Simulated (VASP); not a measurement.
All values below come from PBEsol GGA, VASP's PBE PAW potentials (set 64) (plane waves; VASP 6.6.1).

A VASP calculation is set up with these files.

File POSCAR:
```
CdI2
1
    2.1081367222    -3.6514001954     0.0000000000
    2.1081367222     3.6514001954    -0.0000000000
    0.0000000000     0.0000000000     6.8648020179
Cd I
1 2
Direct
  0.0000000000   0.0000000000   0.0000000000
  0.3333330000   0.6666670000   0.2489047810
  0.6666670000   0.3333330000   0.7510952190
```

### INCAR
```
# general
SYSTEM   = CdI2
PREC     = Accurate
ENCUT    = 400   # plane-wave cut-off (eV)
LREAL    = .FALSE.   # projection in real space or not
LASPH    = .TRUE.   # aspherical one-centre terms

# electronic loop
EDIFF    = 1E-8   # SCF stop (eV)
NELM     = 100   # most electronic steps
ALGO     = Normal   # blocked Davidson
LMAXMIX  = 4   # l cut-off of mixed one-centre charges

# smearing
ISMEAR   = 0
SIGMA    = 0.01   # width (eV)

# functional
GGA      = PS   # PBEsol

# ions
IBRION   = 8   # DFPT with symmetry
NSW      = 1   # most ionic steps

# output
LWAVE    = .FALSE.
LCHARG   = .FALSE.

# other
LEPSILON = .TRUE.
```

KPOINTS:
```
kpoints
0
gamma
7 7 4
```

POTCAR, in this order: Cd I (PBE.64 set). Program: vasp_std.

Output

**OUTCAR**
```
 ion  position               nearest neighbor table
   1  0.000  0.000  0.000-   2 2.97   3 2.97   3 2.97   2 2.97   3 2.97   2 2.97
   2  0.333  0.667  0.249-   1 2.97   1 2.97   1 2.97
   3  0.667  0.333  0.751-   1 2.97   1 2.97   1 2.97
  LATTYP: Found a hexagonal cell.
 ALAT       =     4.2162736897
 C/A-ratio  =     1.6281680278
 Subroutine PRICEL returns:
 Original cell was already a primitive cell.
 Subroutine GETGRP returns: Found 12 space group operations
The static configuration has the point symmetry D_3d.
The dynamic configuration has the point symmetry D_3d.
 Subroutine INISYM returns: Found 12 space group operations
 Subroutine IBZKPT returns following result:
 Found     28 irreducible k-points:

 Following reciprocal coordinates:
            Coordinates               Weight
  0.000000  0.000000  0.000000      1.000000
  0.142857  0.000000  0.000000      6.000000
  0.285714  0.000000  0.000000      6.000000
  0.428571  0.000000  0.000000      6.000000
  0.142857  0.142857  0.000000      6.000000
  0.285714  0.142857  0.000000     12.000000
  0.428571  0.142857  0.000000      6.000000
  0.285714  0.285714  0.000000      6.000000
  0.000000  0.000000  0.250000      2.000000
  0.142857  0.000000  0.250000      6.000000
  0.000000  0.142857  0.250000      6.000000
  0.285714  0.000000  0.250000      6.000000
  0.000000  0.285714  0.250000      6.000000
  0.428571  0.000000  0.250000      6.000000
  0.000000  0.428571  0.250000      6.000000
  0.142857  0.142857  0.250000     12.000000
  0.285714  0.142857  0.250000     12.000000
 -0.142857  0.428571  0.250000     12.000000
  0.428571  0.142857  0.250000     12.000000
  0.285714  0.285714  0.250000     12.000000
  0.000000  0.000000  0.500000      1.000000
  0.142857  0.000000  0.500000      6.000000
...
```

### OUTCAR
```


 HEAD OF MICROSCOPIC STATIC DIELECTRIC TENSOR (INDEPENDENT PARTICLE, excluding Hartree and local field effects)
 ------------------------------------------------------
           6.275519     0.000000     0.000000
           0.000000     6.275520     0.000000
           0.000000     0.000000     6.041857
 ------------------------------------------------------

 MACROSCOPIC STATIC DIELECTRIC TENSOR (including local field effects in DFT)
 ------------------------------------------------------
           5.829243     0.000000     0.000000
           0.000000     5.829244    -0.000000
           0.000000    -0.000000     4.854331
 ------------------------------------------------------

 PIEZOELECTRIC TENSOR (including local field effects)  for field in x, y, z        (e  Angst)
          XX          YY          ZZ          XY          YZ          ZX
  --------------------------------------------------------------------------------
  x     0.00000     0.00000     0.00000     0.00000     0.00000     0.00000
  y     0.00000     0.00000     0.00000     0.00000     0.00000     0.00000
  z     0.00000     0.00000     0.00000     0.00000     0.00000     0.00000

 PIEZOELECTRIC TENSOR (including local field effects)  for field in x, y, z        (C/m^2)
          XX          YY          ZZ          XY          YZ          ZX
  --------------------------------------------------------------------------------
  x     0.00000     0.00000     0.00000     0.00000     0.00000     0.00000
  y     0.00000     0.00000     0.00000     0.00000     0.00000     0.00000
  z     0.00000     0.00000     0.00000     0.00000     0.00000     0.00000

 BORN EFFECTIVE CHARGES (including local field effects) (in |e|, cummulative output)
 ---------------------------------------------------------------------------------
 ion    1
    1     2.96118     0.00000     0.00000
    2     0.00000     2.96119     0.00000
    3    -0.00000     0.00000     1.69237
 ion    2
    1    -1.48059     0.00000     0.00000
    2     0.00000    -1.48059     0.00000
    3    -0.00000     0.00000    -0.84618
 ion    3
    1    -1.48059     0.00000     0.00000
    2     0.00000    -1.48059     0.00000
    3    -0.00000     0.00000    -0.84618

   1 f  =    4.044291 THz    25.411028 2PiTHz  134.903015 cm-1    16.725835 meV

   2 f  =    3.223309 THz    20.252646 2PiTHz  107.518006 cm-1    13.330528 meV

   3 f  =    2.615394 THz    16.433004 2PiTHz   87.240146 cm-1    10.816395 meV

   4 f  =    2.615394 THz    16.433003 2PiTHz   87.240140 cm-1    10.816394 meV

   5 f  =    1.689095 THz    10.612895 2PiTHz   56.342135 cm-1     6.985531 meV

   6 f  =    1.689095 THz    10.612894 2PiTHz   56.342131 cm-1     6.985531 meV

   7 f/i=    0.006405 THz     0.040242 2PiTHz    0.213636 cm-1     0.026487 meV

   8 f/i=    0.018604 THz     0.116892 2PiTHz    0.620560 cm-1     0.076940 meV

   9 f/i=    0.018604 THz     0.116892 2PiTHz    0.620561 cm-1     0.076940 meV

 MACROSCOPIC STATIC DIELECTRIC TENSOR IONIC CONTRIBUTION
 ------------------------------------------------------
           6.890718     0.000000     0.000000
           0.000000     6.890719     0.000000
           0.000000     0.000000     0.940720
 ------------------------------------------------------

 ELASTIC MODULI CONTR FROM IONIC RELAXATION (kBar)
 Direction    XX          YY          ZZ          XY          YZ          ZX
 --------------------------------------------------------------------------------
 XX        -124.0303   -123.4174   -209.7786      0.0000     -2.1455      0.0000
 YY        -123.4174   -124.0304   -209.7786      0.0000      2.1455      0.0000
 ZZ        -209.7786   -209.7786   -355.6878      0.0000     -0.0000      0.0000
 XY           0.0000      0.0000      0.0000     -0.3065     -0.0000     -6.6099
 YZ          -2.1455      2.1455     -0.0000     -0.0000    -15.0194     -0.0000
 ZX           0.0000      0.0000      0.0000     -6.6099     -0.0000   -142.5500
 --------------------------------------------------------------------------------

 PIEZOELECTRIC TENSOR IONIC CONTR  for field in x, y, z        (C/m^2)
          XX          YY          ZZ          XY          YZ          ZX
  --------------------------------------------------------------------------------
  x     0.00000     0.00000     0.00000     0.00000    -0.00000     0.00000
  y    -0.00000    -0.00000    -0.00000    -0.00000    -0.00000    -0.00000
  z    -0.00000    -0.00000    -0.00000    -0.00000    -0.00000    -0.00000
```
(Selected blocks of OUTCAR.)

File OUTCAR:
```
 val. band max:        2.0449149553   @ k =   0.1429   0.0000   0.2500

 cond. band min:       4.3759526248   @ k =   0.0000   0.4286   0.2500


 Fermi energy:         2.1464943495

 k-point     1 :       0.0000    0.0000    0.0000
  band No.  band energies     occupation
      1     -10.2050      2.00000
      2      -9.4715      2.00000
      3      -5.5536      2.00000
      4      -5.5536      2.00000
      5      -5.4343      2.00000
      6      -5.3399      2.00000
      7      -5.3399      2.00000
      8      -1.8399      2.00000
      9       1.7210      2.00000
     10       1.7210      2.00000
     11       1.8591      2.00000
     12       1.8893      2.00000
     13       1.8894      2.00000
     14       4.4489      0.00000
     15       6.3616      0.00000
     16       8.3055      0.00000
     17       8.3055      0.00000

 k-point     2 :       0.1429    0.0000    0.0000
  band No.  band energies     occupation
      1     -10.1005      2.00000
      2      -9.4551      2.00000
      3      -5.5377      2.00000
      4      -5.5049      2.00000
      5      -5.4106      2.00000
      6      -5.3451      2.00000
      7      -5.3366      2.00000
      8      -1.7433      2.00000
      9       0.7310      2.00000
     10       1.3040      2.00000
     11       1.3411      2.00000
     12       1.9058      2.00000
     13       2.0055      2.00000
     14       5.1808      0.00000
     15       7.0022      0.00000
     16       7.7148      0.00000
     17       8.5622      0.00000

 k-point     3 :       0.2857    0.0000    0.0000
  band No.  band energies     occupation
      1      -9.8386      2.00000
      2      -9.4254      2.00000
      3      -5.5158      2.00000
      4      -5.4358      2.00000
      5      -5.3539      2.00000
      6      -5.3131      2.00000
      7      -5.3105      2.00000
      8      -1.6140      2.00000
      9      -0.3996      2.00000
     10       0.3006      2.00000
     11       0.8307      2.00000
...
```

The dielectric response may not be converged in the k-mesh; for small gaps it tends to come out too large. Tensors are in the Cartesian frame of the cell as typed. Without a dispersion term in the relaxation, distances and binding between the weakly bound layers, chains or molecules are unreliable, and so is what depends on them. Unless said otherwise, spin-orbit coupling is left out, though it shifts the bands of the heavy elements here.

The compound is CdI2 in the 1T layered structure. It was relaxed first.
